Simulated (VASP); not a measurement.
# HfAgPd (HfAgPd in the AlB2 type) (P-6m2) in VASP: single point with PBE

Aim: the single point of HfAgPd (HfAgPd in the AlB2 type) with PBE.

Program: VASP 6.6.1. These are calculated values, not measurements. Logs are shortened: lines on timing, memory, paths and dates and some standing lists are left out, and cuts for length are marked.

## 1. The cell of the first run

It takes space group P-6m2 (No. 187, hexagonal). The conventional cell has a = 3.908 Å, b = 3.908 Å, c = 4.103 Å, α = 90.00°, β = 90.00°, γ = 120.00°. Hf (site symmetry -6m2) has 6 Ag at 3.05 Å and 6 Pd at 3.05 Å and 6 Hf at 3.91 Å within 4.0 Å. Ag (site symmetry -6m2) has 3 Pd at 2.26 Å within 3.0 Å. Pd (site symmetry -6m2) has 3 Ag at 2.26 Å within 3.0 Å.

## 2. Single point, PBE

Input file INCAR:

```
SYSTEM = HfAgPd
PREC = Accurate
ENCUT = 520
EDIFF = 1E-6
ISMEAR = 0
SIGMA = 0.1
LREAL = .FALSE.
LASPH = .TRUE.
NELM = 100
ALGO = Normal
ISIF = 2
LWAVE = .FALSE.
LCHARG = .FALSE.
GGA = PE
NBANDS = 22
```

Input file KPOINTS:

```
regular mesh
0
G
  6 6 4
  0 0 0
```

Input file POSCAR:

```
HfAgPd
1.0
    3.9078700000      0.0000000000      0.0000000000
   -1.9539300000      3.3843100000      0.0000000000
    0.0000000000      0.0000000000      4.1032600000
Hf Ag Pd
1 1 1
Direct
    0.0000000000      0.0000000000      0.0000000000
    0.3333333300      0.6666666700      0.5000000000
    0.6666666700      0.3333333300      0.5000000000
```

Potentials or basis: VASP PAW PBE potentials, release 64 (Hf_pv, Ag, Pd).

Launch:

```sh
> cat potpaw_PBE.64/Hf_pv/POTCAR potpaw_PBE.64/Ag/POTCAR potpaw_PBE.64/Pd/POTCAR > POTCAR
> mpirun -np 1 vasp_std > vasp.out
```

OUTCAR:

```text
SYSTEM = HfAgPd
   PREC = Accurate
   ENCUT = 520
   EDIFF = 1E-6
   ISMEAR = 0
   LREAL = .FALSE.
   LASPH = .TRUE.
   NELM = 100
   ISIF = 2
   GGA = PE

 ion  position               nearest neighbor table
   1  0.000  0.000  0.000-   2 3.05   2 3.05   3 3.05   3 3.05   2 3.05   3 3.05   2 3.05   3 3.05
                             3 3.05   3 3.05   2 3.05   2 3.05
   2  0.333  0.667  0.500-   3 2.26   3 2.26   3 2.26   1 3.05   1 3.05   1 3.05   1 3.05   1 3.05
                             1 3.05
   3  0.667  0.333  0.500-   2 2.26   2 2.26   2 2.26   1 3.05   1 3.05   1 3.05   1 3.05   1 3.05
                             1 3.05

  LATTYP: Found a hexagonal cell.
 ALAT       =     3.9078700000
 C/A-ratio  =     1.0499991044

  Lattice vectors:

 A1 = (   3.9078700000,   0.0000000000,   0.0000000000)
 A2 = (  -1.9539300000,   3.3843100000,   0.0000000000)
 A3 = (   0.0000000000,   0.0000000000,   4.1032600000)

Analysis of symmetry for initial positions (statically):
=====================================================================
 Subroutine PRICEL returns:
 Original cell was already a primitive cell.

 Routine SETGRP: Setting up the symmetry group for a
 hexagonal supercell.

 Subroutine GETGRP returns: Found 12 space group operations
 (whereof 12 operations were pure point group operations)
 out of a pool of 24 trial point group operations.

The static configuration has the point symmetry D_3h.

Analysis of symmetry for dynamics (positions and initial velocities):
=====================================================================
 Subroutine PRICEL returns:
 Original cell was already a primitive cell.

 Routine SETGRP: Setting up the symmetry group for a
 hexagonal supercell.

 Subroutine GETGRP returns: Found 12 space group operations
 (whereof 12 operations were pure point group operations)
 out of a pool of 24 trial point group operations.

The dynamic configuration has the point symmetry D_3h.

 Subroutine INISYM returns: Found 12 space group operations
 (whereof 12 operations are pure point group operations),
 and found     1 'primitive' translations

----------------------------------------------------------------------------------------

                                     Primitive cell

  volume of cell :      54.2674

  direct lattice vectors                    reciprocal lattice vectors
     3.907870000  0.000000000  0.000000000     0.255893876  0.147740225  0.000000000
    -1.953930000  3.384310000  0.000000000     0.000000000  0.295481206  0.000000000
     0.000000000  0.000000000  4.103260000     0.000000000  0.000000000  0.243708661

  length of vectors
     3.907870000  3.907863434  4.103260000     0.295480709  0.295481206  0.243708661

  position of ions in fractional coordinates (direct lattice)
     0.000000000  0.000000000  0.000000000
     0.333333330  0.666666670  0.500000000
     0.666666670  0.333333330  0.500000000

  ion indices of the primitive-cell ions
   primitive index   ion index
                 1           1
                 2           2
                 3           3

----------------------------------------------------------------------------------------

 KPOINTS: regular mesh

Automatic generation of k-mesh.
 Grid dimensions read from file:
 generate k-points for:    6    6    4

 Generating k-lattice:

  Cartesian coordinates                     Fractional coordinates (reciprocal lattice)
     0.042648979  0.024623371  0.000000000     0.166666667  0.000000000  0.000000000
     0.000000000  0.049246868  0.000000000     0.000000000  0.166666667  0.000000000
     0.000000000  0.000000000  0.060927165     0.000000000  0.000000000  0.250000000

  Length of vectors
     0.049246785  0.049246868  0.060927165

  Shift w.r.t. Gamma in fractional coordinates (k-lattice)
     0.000000000  0.000000000  0.000000000

 Subroutine IBZKPT returns following result:
 ===========================================

 Found     21 irreducible k-points:

 Following reciprocal coordinates:
            Coordinates               Weight
  0.000000  0.000000  0.000000      1.000000
  0.166667 -0.000000  0.000000      6.000000
  0.333333 -0.000000  0.000000      6.000000
  0.500000 -0.000000  0.000000      3.000000
  0.166667  0.166667  0.000000      6.000000
  0.333333  0.166667  0.000000     12.000000
[... 13 lines left out ...]
  0.333333  0.166667  0.500000     12.000000
  0.333333  0.333333  0.500000      2.000000
   k-points           NKPTS =     21   k-points in BZ     NKDIM =     21   number of bands    NBANDS=     22
   number of dos      NEDOS =    301   number of ions     NIONS =      3
   total plane-waves  NPLWV =  28800
   dimension x,y,z NGX =    30 NGY =   30 NGZ =   32
   dimension x,y,z NGXF=    60 NGYF=   60 NGZF=   64
   ions per type =               1   1   1
   NGX,Y,Z   is equivalent  to a cutoff of  12.76, 12.76, 12.96 a.u.
   NGXF,Y,Z  is equivalent  to a cutoff of  25.52, 25.52, 25.93 a.u.
 SYSTEM =  HfAgPd
   PREC   = accura    normal or accurate (medium, high low for compatibility)
   ISTART =      0    job   : 0-new  1-cont  2-samecut
   ICHARG =      2    charge: 1-file 2-atom 10-const
   ISPIN  =      1    spin polarized calculation?
   LNONCOLLINEAR =      F non collinear calculations
   LSORBIT =      F    spin-orbit coupling
   LASPH  =      T    aspherical Exc in radial PAW
   ENCUT  =  520.0 eV  38.22 Ry    6.18 a.u.   7.27  7.27  7.63*2*pi/ulx,y,z
   NELM   =    100;   NELMIN=  2; NELMDL= -5     # of ELM steps
   EDIFF  = 0.1E-05   stopping-criterion for ELM
   LREAL  =      F    real-space projection
   EDIFFG = 0.1E-04   stopping-criterion for IOM
   NSW    =      0    number of steps for IOM
   IBRION =     -1    ionic relax: 0-MD 1-quasi-New 2-CG
   NFREE  =      0    steps in history (QN), initial steepest desc. (CG)
   ISIF   =      2    stress and relaxation
   ISYM   =      2    0-nonsym 1-usesym 2-fastsym
   POTIM  = 0.5000    time-step for ionic-motion
   TEBEG  =    0.0;   TEEND  =   0.0 temperature during run
   PSTRESS=    0.0 pullay stress
   NELECT =      31.0000    total number of electrons
   NUPDOWN=      -1.0000    fix difference up-down
   EMIN   =  10.00;   EMAX   =-10.00  energy-range for DOS
   EFERMI =   0.00;   METHOD = LEGACY
   ISMEAR =     0;   SIGMA  =   0.10  broadening in eV -4-tet -1-fermi 0-gaus
   EFERMI_NEDOS =   21; number of points for ismear=-14 and -15
   IALGO  =     38    algorithm
   IMIX   =      4    mixing-type and parameters
     AMIX     =   0.40;   BMIX     =  1.00
     AMIX_MAG =   1.60;   BMIX_MAG =  1.00
  volume/ion in A,a.u.               =      18.09       122.07
  Fermi-wavevector in a.u.,A,eV,Ry     =   1.358362  2.566933 25.104766  1.845148
  Thomas-Fermi vector in A             =   2.485202
   LORBIT       =      0    0 simple, 1 ext, 2 COOP (PROOUT), +10 PAW based schemes
   GGA     = PE    functional components
   LHFCALC =     F    Hartree Fock is set to
   AEXX    =    0.0000 exact exchange contribution
   IVDW    =     0    specifies the selected vdW correction
   LEPSILON=     F    determine dielectric tensor
   LRPA    =     F    only Hartree local field effects (RPA)
 non-spin polarized calculation
 Gauss-broadening in eV      SIGMA  =   0.10
  energy-cutoff  :      520.00
  volume of cell :       54.27
 maximum number of plane-waves:      1480
 NGX is ok and might be reduce to    30
   NGX = 15   NGY = 15   NGZ = 15

 number of electron      30.9999995 magnetization

 Free energy of the ion-electron system (eV)
  ---------------------------------------------------
  ext. energy  EPLUGINS =         0.00000000
  ---------------------------------------------------
  free energy    TOTEN  =       -15.34433737 eV

  energy without entropy =      -15.33052099  energy(sigma->0) =      -15.33742918

 E-fermi :   8.3429     XC(G=0): -11.9978

 val. band max:        8.3370801728   @ k =   0.0000   0.0000   0.0000
 cond. band min:       8.3485482751   @ k =   0.3333   0.3333   0.5000
 fundamental gap:      0.0114681023
 Fermi energy:         8.3428771865

 k-point     1 :       0.0000    0.0000    0.0000
  band No.  band energies     occupation
      1     -23.7938      2.00000
      2     -23.7098      2.00000
      3     -23.7098      2.00000
      4      -0.1601      2.00000
      5       1.3033      2.00000
      6       2.1524      2.00000
[... 14 lines left out ...]
     21      16.4971      0.00000
     22      17.2619      0.00000

 k-point     2 :       0.1667   -0.0000    0.0000
  band No.  band energies     occupation
      1     -23.7929      2.00000
      2     -23.7261      2.00000
      3     -23.7137      2.00000
      4       0.3156      2.00000
      5       1.4423      2.00000
      6       1.7871      2.00000
[... 14 lines left out ...]
     21      14.4943      0.00000
     22      15.5999      0.00000

 k-point     3 :       0.3333   -0.0000    0.0000
  band No.  band energies     occupation
      1     -23.7911      2.00000
      2     -23.7585      2.00000
      3     -23.7214      2.00000
      4       0.8631      2.00000
      5       1.4957      2.00000
      6       1.5634      2.00000
[... 14 lines left out ...]
     21      12.9626      0.00000
     22      15.1523      0.00000

 k-point     4 :       0.5000   -0.0000    0.0000
  band No.  band energies     occupation
      1     -23.7902      2.00000
      2     -23.7746      2.00000
      3     -23.7252      2.00000
      4       0.5683      2.00000
      5       1.3405      2.00000
      6       1.5996      2.00000
[... 14 lines left out ...]
     21      11.0638      0.00000
     22      16.3220      0.00000

 k-point     5 :       0.1667    0.1667    0.0000
  band No.  band energies     occupation
      1     -23.7915      2.00000
      2     -23.7474      2.00000
      3     -23.7225      2.00000
      4       0.8679      2.00000
      5       1.2371      2.00000
      6       1.7739      2.00000
[... 342 lines left out ...]
 k-point    19 :       0.1667    0.1667    0.5000
  band No.  band energies     occupation
      1     -23.8182      2.00000
      2     -23.7441      2.00000
      3     -23.7220      2.00000
      4       0.9816      2.00000
      5       1.5497      2.00000
      6       1.5725      2.00000
[... 14 lines left out ...]
     21      14.9642      0.00000
     22      15.0182      0.00000

 k-point    20 :       0.3333    0.1667    0.5000
  band No.  band energies     occupation
      1     -23.8140      2.00000
      2     -23.7621      2.00000
      3     -23.7330      2.00000
      4       0.5743      2.00000
      5       1.3131      2.00000
      6       1.5989      2.00000
[... 14 lines left out ...]
     21      12.4586      0.00000
     22      14.7873      0.00000

 k-point    21 :       0.3333    0.3333    0.5000
  band No.  band energies     occupation
      1     -23.8127      2.00000
      2     -23.7528      2.00000
      3     -23.7520      2.00000
      4       0.3449      2.00000
      5       1.1514      2.00000
      6       1.7495      2.00000
[... 14 lines left out ...]
     21      13.3317      0.00000
     22      13.5781      0.00000

------------------------ aborting loop because EDIFF is reached ----------------------------------------

  FORCE on cell =-STRESS in cart. coord.  units (eV):
  Direction    XX          YY          ZZ          XY          YZ          ZX
  --------------------------------------------------------------------------------------
  -------------------------------------------------------------------------------------
  Total       17.1247997     17.1247522     -3.8234431      0.0000253      0.0000000      0.0000000
  in kB      505.5880519    505.5866492   -112.8823209      0.0007470      0.0000000      0.0000000
  external PRESSURE =     299.4307934 kB  Pullay stress =       0.0000000 kB

 VOLUME and BASIS-vectors are now :
 -----------------------------------------------------------------------------
  energy-cutoff  :      520.00
  volume of cell :       54.27
      direct lattice vectors                 reciprocal lattice vectors
     3.907870000  0.000000000  0.000000000     0.255893876  0.147740225  0.000000000
    -1.953930000  3.384310000  0.000000000     0.000000000  0.295481206  0.000000000
     0.000000000  0.000000000  4.103260000     0.000000000  0.000000000  0.243708661

 POSITION                                       TOTAL-FORCE (eV/Angst)
 -----------------------------------------------------------------------------------
      0.00000      0.00000      0.00000         0.000000      0.000000      0.000000
      0.00000      2.25621      2.05163         0.000000     -0.000000      0.000000
      1.95394      1.12810      2.05163        -0.000000      0.000000      0.000000
 -----------------------------------------------------------------------------------
    total drift:                               -0.000013     -0.000011      0.000000

  FREE ENERGIE OF THE ION-ELECTRON SYSTEM (eV)
  ---------------------------------------------------
  free  energy   TOTEN  =       -15.3443373680 eV

  energy  without entropy=      -15.3305209918  energy(sigma->0) =      -15.33742918
```

Wall time 20 s (1 thread of Intel Xeon Platinum 8375C at 2.90GHz (Ice Lake), shared host); peak memory 0.19 GiB.

What came out:

```yaml
Free_energy: -15.3443 eV
Pressure: 29.9 GPa
```

Caveat: the k points lie up to 0.38 Å⁻¹ apart; spin-orbit coupling is left out, which moves the levels of the heavy elements.
